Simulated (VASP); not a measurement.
Energy against volume of Mg$_{2}$Si (antifluorite). Calculation: PBE GGA with D3 dispersion (Becke-Johnson damping), VASP's PBE PAW potentials (set 64) (plane waves; VASP). Numerical set-up: 520 eV cut-off, 6×6×6 Γ-centred mesh, Gaussian smearing of 0.050 eV, potentials Mg Si.

```tsv
V (Å³/atom)	E (eV/atom)
19.919	-3.26285
20.535	-3.26643
21.151	-3.26311
21.767	-3.25384
```

Fit these four points and predict the energy of the run at 19.303 Å³/atom.

A cubic in V^(−2/3), the third-order Birch-Murnaghan form, passes through the four points with V0 = 20.53 Å³/atom and B0 = 60 GPa, and gives -3.2513 eV/atom there. The run gave -3.2512 eV/atom, +0.0 meV/atom from the fit; all five points give B0 = 60 GPa.

The compound is Mg2Si in the antifluorite structure. It was relaxed first.
